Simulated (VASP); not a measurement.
# H13ClO6 in VASP: further runs, part 2 of 2

VASP 6.6.1.

## 3. Molecular dynamics, PBE+D3(BJ)

File INCAR:

```
SYSTEM = H13ClO6
ALGO = Normal ; EDIFF = 1E-5
ENCUT = 520 ; GGA = PE
IBRION = 0 ; ISIF = 2
ISMEAR = -1 ; ISYM = 0
IVDW = 12 ; LANGEVIN_GAMMA = 20 20 20
LASPH = .True. ; LCHARG = .False.
LREAL = Auto ; LWAVE = .False.
MDALGO = 3 ; NELM = 100
NELMIN = 4 ; NSW = 40
POTIM = 0.5 ; PREC = Accurate
RANDOM_SEED = 835303 0 0 ; SIGMA = 0.02
TEBEG = 250.0 ; TEEND = 250.0
```

File KPOINTS:

```
k-points
0
Gamma
  1 1 1
  0 0 0
```

File POSCAR:

```
H13ClO6
1.0
    5.6959650000      0.0000000000      0.0000000000
    0.0000000000      5.6959650000      0.0000000000
    0.0000000000      0.0000000000      5.6959650000
O H Cl
6 13 1
Direct
    0.7288875800      0.9849306600      0.4722944100
    0.3787313600      0.6246271600      0.3097891600
    0.9710765300      0.7275731900     -0.0814901200
    0.7718885900      0.3675225900      0.1645308400
    0.0388241900      0.4000863300      0.5781809500
    0.5699481600      0.5280829900      0.7481763600
    0.8628992100      0.9178051300      0.5607553800
    0.6385944500      1.0595500800      0.6014314700
    0.4677339100      0.7666739700      0.3508547700
    0.5045433400      0.5240196200      0.2443193600
    0.9167978700      0.6155612000      0.0387154500
    1.1089488800      0.8043947200     -0.0139808000
    0.7027945900      0.2935459400      0.0248517600
    0.7963608900      0.2393016500      0.2802144500
    0.0524580700      0.5107493300      0.7135212700
    0.1274754100      0.4797546200      0.4527732300
    0.4525447500      0.5116256100      0.6199540100
    0.7210121200      0.5359185100      0.6638679600
    0.5061863400      0.7923172200      0.8649450500
    0.4187326500      1.0020080900      0.9333321400
```

Potentials or basis: VASP PAW PBE potentials, release 64 (O, H, Cl).

Command:

```
$ cat potpaw_PBE.64/O/POTCAR potpaw_PBE.64/H/POTCAR potpaw_PBE.64/Cl/POTCAR > POTCAR
$ mpirun -np 1 vasp_gam > vasp.out
```

Run time: 7.3 min. Hardware: 1 thread of Intel Xeon Platinum 8259CL at 2.50GHz (Skylake/Cascade Lake), shared host; peak memory 0.28 GiB.

It converged, with:

| Quantity | Value |
| --- | --- |
| Dispersion energy per atom | -0.047 eV |

The path:
```tsv
step	potential energy change (eV)	largest force (eV/Å)	pressure (GPa)	volume (Å³)	temperature (K)
1	0.0000	0.7046	0.73	184.80	247
2	-0.0043	0.5578	1.16	184.80	253
3	0.0095	0.8636	1.57	184.80	256
4	0.0319	1.1295	1.91	184.80	253
5	0.0534	1.2740	2.10	184.80	253
6	0.0681	1.4329	2.27	184.80	251
7	0.0751	1.3110	2.29	184.80	250
8	0.0802	1.1666	2.20	184.80	253
9	0.0889	1.4649	2.02	184.80	256
10	0.1036	1.6108	1.70	184.80	251
11	0.1249	1.5718	1.38	184.80	238
12	0.1449	1.4305	0.98	184.80	227
13	0.1645	1.6548	0.60	184.80	220
14	0.1855	1.7544	0.20	184.80	216
15	0.1971	1.6081	-0.07	184.80	218
16	0.2049	1.3817	-0.17	184.80	223
17	0.2035	1.2061	-0.07	184.80	224
18	0.2025	1.3016	0.15	184.80	217
19	0.2010	1.3058	0.62	184.80	214
20	0.2040	1.2417	1.09	184.80	215
21	0.2075	1.2081	1.64	184.80	220
22	0.2255	1.4820	2.21	184.80	208
23	0.2452	1.5418	2.65	184.80	189
24	0.2578	1.5893	2.95	184.80	189
25	0.2614	1.4289	3.01	184.80	192
26	0.2601	1.6848	2.86	184.80	186
27	0.2590	1.7118	2.49	184.80	181
28	0.2599	1.6324	1.98	184.80	181
29	0.2677	1.5770	1.40	184.80	177
30	0.2846	2.0650	0.83	184.80	166
31	0.3072	2.5315	0.37	184.80	151
32	0.3226	2.6550	0.04	184.80	147
33	0.3265	2.5283	-0.13	184.80	148
34	0.3145	2.0800	-0.17	184.80	153
35	0.2965	1.5455	-0.02	184.80	158
36	0.2779	1.2772	0.25	184.80	165
37	0.2632	1.2904	0.63	184.80	172
38	0.2545	1.3244	1.10	184.80	177
39	0.2458	1.3180	1.61	184.80	184
40	0.2459	1.1631	2.01	184.80	187
```

Caveat: the k points lie up to 1.10 Å⁻¹ apart.

## 4. Molecular dynamics, PBE+D3(BJ)

File INCAR:

```
PREC = Accurate ; ENCUT = 520
EDIFF = 1E-5 ; ISMEAR = -1
SIGMA = 0.02 ; LREAL = Auto
LASPH = T ; NELM = 60
ALGO = Normal ; ISIF = 2
LWAVE = F ; LCHARG = F
GGA = PE ; IVDW = 12
IBRION = 0 ; NSW = 40
POTIM = 0.5 ; TEBEG = 250.0
TEEND = 250.0 ; ISYM = 0
NELMIN = 4 ; RANDOM_SEED = 542191 0 0
MDALGO = 3 ; LANGEVIN_GAMMA = 10 10 10
```

File KPOINTS:

```
Automatic mesh
0
Gamma
  1 1 1
```

File POSCAR:

```
H13ClO6
1.0
    5.6959650000      0.0000000000      0.0000000000
    0.0000000000      5.6959650000      0.0000000000
    0.0000000000      0.0000000000      5.6959650000
O H Cl
6 13 1
Direct
    0.7623554800      0.9911163000      0.5359750100
    0.3977238200      0.5993709900      0.2826693100
    0.9685269800      0.6520110300     -0.0170180800
    0.7285625900      0.3212263100      0.1950212600
   -0.0274381100      0.4170306100      0.5948506200
    0.5546993700      0.5396175600      0.6763976800
    0.9051330100      1.0343565300      0.6143505100
    0.6453832400      1.0356439900      0.6630277700
    0.4446190800      0.7477709500      0.2021218900
    0.4975965200      0.4728503700      0.2281918900
    0.9337805900      0.5756817300      0.1268104800
    1.1015354600      0.7614074900      0.0217875200
    0.6945415600      0.2033483000      0.0697272000
    0.7168697100      0.2097703000      0.3337605800
    0.0407223000      0.5036632900      0.7337511000
    0.0742976400      0.4715503400      0.4626192700
    0.4689730000      0.5729908700      0.5197933800
    0.7258157800      0.5074896600      0.6255761400
    0.5498727600      0.6806571900      0.7789365600
    0.4278338800      0.9826882300      0.9416595700
```

Potentials or basis: VASP PAW PBE potentials, release 64 (O, H, Cl).

Command:

```
$ cat potpaw_PBE.64/O/POTCAR potpaw_PBE.64/H/POTCAR potpaw_PBE.64/Cl/POTCAR > POTCAR
$ mpirun -np 1 vasp_gam > vasp.out
```

OUTCAR:

```text
PREC = Accurate
   ENCUT = 520
   EDIFF = 1E-5
   ISMEAR = -1
   LREAL = Auto
   LASPH = T
   NELM = 60
   ISIF = 2
   GGA = PE
   IVDW = 12
   IBRION = 0
   NSW = 40
   POTIM = 0.5
   TEBEG = 250.0
   ISYM = 0
   NELMIN = 4
 IVDW          = 12

 ion  position               nearest neighbor table
   1  0.762  0.991  0.536-   7 0.96   8 1.02
   2  0.398  0.599  0.283-  10 0.97   9 1.00  17 1.42
   3  0.969  0.652  0.983-  11 0.95  12 1.01
   4  0.729  0.321  0.195-  13 1.00  14 1.02
   5  0.973  0.417  0.595-  16 1.00  15 1.01
   6  0.555  0.540  0.676-  19 0.99  18 1.03  17 1.03
   7  0.905  0.034  0.614-   1 0.96
   8  0.645  0.036  0.663-   1 1.02
   9  0.445  0.748  0.202-   2 1.00
  10  0.498  0.473  0.228-   2 0.97
  11  0.934  0.576  0.127-   3 0.95
[... 370 lines left out ...]
[... ionic steps 4 to 37 ...]

--------------------------------------- Ionic step       38  -------------------------------------------

 number of electron      56.0000003 magnetization

------------------------ aborting loop because EDIFF is reached ----------------------------------------
[... 131 lines left out ...]
--------------------------------------- Ionic step       40  -------------------------------------------

 number of electron      55.9999995 magnetization

 Free energy of the ion-electron system (eV)
  ---------------------------------------------------
  ext. energy  EPLUGINS =         0.00000000
  ---------------------------------------------------
  free energy    TOTEN  =       -93.49540275 eV

  energy without entropy =      -93.49540275  energy(sigma->0) =      -93.49540275

 E-fermi :  -2.0484     XC(G=0):  -7.4913

 val. band max:       -2.6187092529   @ k =   0.0000   0.0000   0.0000
 cond. band min:       2.4927514694   @ k =   0.0000   0.0000   0.0000
 fundamental gap:      5.1114607223
 Fermi energy:        -2.0483725500

 k-point     1 :       0.0000    0.0000    0.0000
  band No.  band energies     occupation
      1     -22.7686      2.00000
      2     -21.6782      2.00000
      3     -21.4153      2.00000
      4     -21.2291      2.00000
      5     -20.9426      2.00000
      6     -20.3928      2.00000
[... 88 lines left out ...]
  ENERGY OF THE ELECTRON-ION-THERMOSTAT SYSTEM (eV)
  ---------------------------------------------------
% ion-electron   TOTEN  =       -94.424840  see above
  kinetic energy EKIN   =         0.537529
  kin. lattice  EKIN_LAT=         0.000000  (temperature  207.92 K)
  nose potential ES     =         0.000000
  nose kinetic   EPS    =         0.000000
  ---------------------------------------------------
  total energy   ETOTAL =       -93.887311 eV
```

CONTCAR:

```text
H13ClO6
   1.00000000000000
     5.6959650000000002    0.0000000000000000    0.0000000000000000
     0.0000000000000000    5.6959650000000002    0.0000000000000000
     0.0000000000000000    0.0000000000000000    5.6959650000000002
  O               H               Cl
     6    13     1
Direct
     0.7728961013936142    0.9954893522874577    0.5134438750481667
     0.3948737083733344    0.5935332302085400    0.2810692661256321
     0.9792475667430118    0.6474817005443751    0.9785155909631945
     0.7335583990163987    0.3038636172256312    0.2047130981762336
     0.9739843218833876    0.4155030865005968    0.5887572972312399
     0.5581127531939932    0.5507750652782440    0.6646013124355786
[... 12 lines left out ...]
     0.5450143548475688    0.6890987243580394    0.7688837736305024
     0.4213854999981226    0.9746653678205331    0.9396453312790950

  0.19101367E-02 -0.92934392E-03 -0.76419523E-02
 -0.28870073E-02 -0.33011880E-02  0.88482680E-03
  0.26934321E-02  0.10027907E-02 -0.29367527E-02
 -0.17048644E-02 -0.68123595E-02 -0.60693464E-02
  0.78355165E-02 -0.33210720E-03 -0.14521685E-03
  0.57467402E-03  0.65167039E-02 -0.32596444E-02
[... 12 lines left out ...]
 -0.78033641E-02 -0.16946155E-01 -0.83128485E-02
 -0.15593933E-02 -0.25347419E-02 -0.23757331E-02

           1
  0.500000000000000
  0.10000000E+01  0.00000000E+00  0.00000000E+00  0.00000000E+00
  0.77306378E+00  0.99540777E+00  0.51277305E+00
  0.39462028E+00  0.59324345E+00  0.28114694E+00
  0.97948400E+00  0.64756973E+00  0.97825780E+00
  0.73340874E+00  0.30326562E+00  0.20418032E+00
  0.97467213E+00  0.41547393E+00  0.58874455E+00
  0.55816320E+00  0.55134711E+00  0.66431518E+00
[... 52 lines left out ...]
  0.00000000E+00  0.00000000E+00  0.00000000E+00
  0.00000000E+00  0.00000000E+00  0.00000000E+00
```

Wall time 6.3 min (1 thread of Intel Xeon Platinum 8259CL at 2.50GHz (Skylake/Cascade Lake), shared host); peak memory 0.28 GiB.

Results:

```yaml
Dispersion_energy_per_atom: -0.046 eV
```

Caveat: the k points lie up to 1.10 Å⁻¹ apart.
